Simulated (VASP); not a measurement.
Input:

```
Cr
1.0
    2.85732     0.00000     0.05715
    0.00000     2.85732     0.00000
    0.05715     0.00000     2.85732
Cr
2
Direct
  0.00000   0.00000   0.00000
  0.50000   0.50000   0.50000
```
Starting moments (μB, in the order of the record's atoms Cr Cr): 1.0 -1.0.

Method: PBE GGA, VASP's PBE PAW potentials (set 64) (plane waves; VASP). Numerical set-up: 480 eV cut-off, 12×12×12 Γ-centred mesh, first-order Methfessel-Paxton smearing of 0.10 eV, potentials Cr_pv.

Task: Give the stress tensor in GPa (positive for a compressed cell).

Result: 
```
 1.40   0.00  -3.94
 0.00   1.56   0.00
-3.94   0.00   1.40
```
The pressure is its mean diagonal, 1.46 GPa.

The compound is Cr in the bcc, AFM order structure. This cell was strained or had an atom moved on purpose.
